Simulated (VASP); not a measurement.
```xyz
54
Lattice="14.0180 0.0000 0.0000 -7.0090 12.1400 0.0000 0.0000 0.0000 15.4797" Properties=species:S:1:pos:R:3 pbc="T T T"
Pb     2.3363     1.3489     7.7387
Pb     0.0000     2.6978    15.4785
Pb     0.0000     5.3955     7.7387
Pb    -2.3363     6.7444    15.4785
Pb    -2.3363     9.4422     7.7387
Pb    -4.6727    10.7911    15.4785
Pb     7.0090     1.3489     7.7387
Pb     4.6727     2.6978    15.4785
Pb     4.6727     5.3955     7.7387
Pb     2.3363     6.7444    15.4785
Pb     2.3363     9.4422     7.7387
Pb     0.0000    10.7911    15.4785
Pb    11.6817     1.3489     7.7387
Pb     9.3453     2.6978    15.4785
Pb     9.3453     5.3955     7.7387
Pb     7.0090     6.7444    15.4785
Pb     7.0090     9.4422     7.7387
Pb     4.6727    10.7911    15.4785
I      2.3363     1.3489    13.6341
I      0.0000     2.6978     5.8942
I      0.0000     0.0000     1.8468
I      0.0000     0.0000     9.5867
I      0.0000     5.3955    13.6341
I     -2.3363     6.7444     5.8942
I     -2.3363     4.0466     1.8468
I     -2.3363     4.0466     9.5867
I     -2.3363     9.4422    13.6341
I     -4.6727    10.7911     5.8942
I     -4.6727     8.0933     1.8468
I     -4.6727     8.0933     9.5867
I      7.0090     1.3489    13.6341
I      4.6727     2.6978     5.8942
I      4.6727     0.0000     1.8468
I      4.6727     0.0000     9.5867
I      4.6727     5.3955    13.6341
I      2.3363     6.7444     5.8942
I      2.3363     4.0466     1.8468
I      2.3363     4.0466     9.5867
I      2.3363     9.4422    13.6341
I      0.0000    10.7911     5.8942
I      0.0000     8.0933     1.8468
I      0.0000     8.0933     9.5867
I     11.6817     1.3489    13.6341
I      9.3453     2.6978     5.8942
I      9.3453     0.0000     1.8468
I      9.3453     0.0000     9.5867
I      9.3453     5.3955    13.6341
I      7.0090     6.7444     5.8942
I      7.0090     4.0466     1.8468
I      7.0090     4.0466     9.5867
I      7.0090     9.4422    13.6341
I      4.6727    10.7911     5.8942
I      4.6727     8.0933     1.8468
I      4.6727     8.0933     9.5867
```

All values below come from PBE GGA, VASP's PBE PAW potentials (set 64) (plane waves; VASP). Run with PREC = Normal, LREAL = Auto, 400 eV cut-off, 1×1×1 Γ-centred mesh, Gaussian smearing of 0.050 eV, potentials Pb I.

The supercell is sampled at Γ alone, which is coarse: total energies, pressure and levels can be off, energies of defects by several tenths of an eV.

**Question.** Estimate the energy per atom (σ→0).

**Answer.** 
- energy per atom (σ→0): -2.878 eV/atom

The cell is a supercell, built from a database entry that may be metastable or hypothetical.
